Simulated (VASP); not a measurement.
Output of a VASP run:

OSZICAR:
```
       N       E                     dE             d eps       ncg     rms          rms(c)
DAV:   1     0.113108714626E+03    0.11311E+03   -0.64377E+03  1128   0.109E+03
DAV:   2    -0.512556036350E+01   -0.11823E+03   -0.11403E+03  1144   0.375E+02
DAV:   3    -0.122581919283E+02   -0.71326E+01   -0.69199E+01  1812   0.820E+01
DAV:   4    -0.124289930296E+02   -0.17080E+00   -0.17044E+00  1616   0.100E+01
DAV:   5    -0.124313459612E+02   -0.23529E-02   -0.23485E-02  1472   0.111E+00    0.851E+00
DAV:   6    -0.109532986414E+02    0.14780E+01   -0.56641E+00  1852   0.280E+01    0.269E+00
DAV:   7    -0.109364629006E+02    0.16836E-01   -0.13269E-01  1836   0.320E+00    0.155E+00
DAV:   8    -0.109306286530E+02    0.58342E-02   -0.28732E-02  1416   0.234E+00    0.311E-01
DAV:   9    -0.109297234738E+02    0.90518E-03   -0.40040E-03  1892   0.958E-01    0.148E-01
DAV:  10    -0.109297292372E+02   -0.57634E-05   -0.10018E-04  1632   0.972E-02    0.490E-02
DAV:  11    -0.109297367089E+02   -0.74717E-05   -0.25202E-05  1908   0.632E-02    0.299E-03
DAV:  12    -0.109297371672E+02   -0.45836E-06   -0.47042E-07   916   0.673E-03
   1 F= -.10929737E+02 E0= -.10928958E+02  d E =-.155879E-02
```

**OUTCAR**
```
------------------------ aborting loop because EDIFF is reached ----------------------------------------
  FORCE on cell =-STRESS in cart. coord.  units (eV):
  Direction    XX          YY          ZZ          XY          YZ          ZX
  --------------------------------------------------------------------------------------
  Total        3.9109932      3.9109932      3.9109932      0.0000000      0.0000000      0.0000000
  in kB      152.1181827    152.1181827    152.1181827      0.0000000      0.0000000      0.0000000
  external PRESSURE =     152.1181827 kB  Pullay stress =       0.0000000 kB
  volume of cell :       41.19
      direct lattice vectors                 reciprocal lattice vectors
     0.000000000  2.741125000  2.741125000    -0.182406858  0.182406858  0.182406858
     2.741125000  0.000000000  2.741125000     0.182406858 -0.182406858  0.182406858
     2.741125000  2.741125000  0.000000000     0.182406858  0.182406858 -0.182406858
  FREE ENERGIE OF THE ION-ELECTRON SYSTEM (eV)
  ---------------------------------------------------
  free  energy   TOTEN  =       -10.9297371672 eV

  energy  without entropy=      -10.9281783774  energy(sigma->0) =      -10.92895777
```
(Selected blocks of OUTCAR.)

### POSCAR
```
ScAs
1
    0.0000000000     2.7411250000     2.7411250000
    2.7411250000     0.0000000000     2.7411250000
    2.7411250000     2.7411250000     0.0000000000
Sc As
1 1
Direct
  0.0000000000   0.0000000000   0.0000000000
  0.5000000000   0.5000000000   0.5000000000
```

Question: Write an INCAR and KPOINTS that could have produced this output.

Answer: One answer among several that fit: the input of the run itself, PBE GGA, plane waves, VASP's PBE PAW potentials (set 64).

INCAR:
```
# general
SYSTEM =ScAs
PREC   =Accurate
ENCUT  =400
LREAL  =.FALSE.
LASPH  =.TRUE.
NELECT =16.5

# electronic loop
EDIFF  =1E-6
NELM   =100
ALGO   =Normal
LMAXMIX=4

# smearing
ISMEAR =0
SIGMA  =0.05

# functional
GGA    =PE

# ions
ISIF   =2

# output
LWAVE  =.FALSE.
LCHARG =.FALSE.
```

### KPOINTS
```
Automatic
0
Gamma
 10 10 10
```

POTCAR, in this order: Sc_sv As (PBE.64 set). Program: vasp_std.

The cell is charged, with a uniform compensating background.

The structure comes from a computed database's ScAs entry (Fm-3m); how it stands against other phases isn't given here. The cell was not relaxed at this level. The run is one of a series of settings (ISMEAR = 0, NELECT = 16.5, SIGMA = 0.05 against the base run), some of them coarse on purpose.
